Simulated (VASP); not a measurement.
Here is the system:

```yaml
crystal:
  lattice:
    - [0.00000, 3.08742, 3.08742]
    - [3.08742, 0.00000, 3.08742]
    - [3.08742, 3.08742, 0.00000]
  atoms:
    - { symbol: Hg, position: [0.00000, 0.00000, 0.00000] }
    - { symbol: Se, position: [0.25000, 0.25000, 0.25000] }
```

Level of theory: vdW-DF-cx, VASP's PBE PAW potentials (set 64) (plane waves; VASP). Settings: 520 eV cut-off, Gaussian smearing of 0.050 eV, potentials Hg Se.

Give the energies of bands 2 to 11 at the high-symmetry points, in eV from the Fermi level.

| band | Γ | X | U | L | W |
|---|---|---|---|---|---|
| 2 | -6.90 | -6.74 | -6.68 | -6.75 | -6.63 |
| 3 | -6.90 | -6.44 | -6.52 | -6.75 | -6.54 |
| 4 | -6.90 | -6.44 | -6.37 | -6.19 | -6.29 |
| 5 | -6.24 | -6.13 | -6.19 | -6.19 | -6.28 |
| 6 | -6.24 | -5.91 | -5.77 | -5.95 | -5.70 |
| 7 | -1.09 | -4.89 | -5.03 | -5.24 | -5.07 |
| 8 | 0.00 | -2.13 | -2.69 | -0.90 | -2.53 |
| 9 | 0.00 | -2.13 | -1.74 | -0.90 | -2.27 |
| 10 | 0.00 | 2.68 | 2.83 | 1.03 | 3.44 |
| 11 | 5.49 | 3.01 | 4.42 | 6.21 | 5.10 |

It has no gap at this level: it comes out as a metal or semimetal.

The compound is HgSe in the zinc blende structure. It was relaxed first.
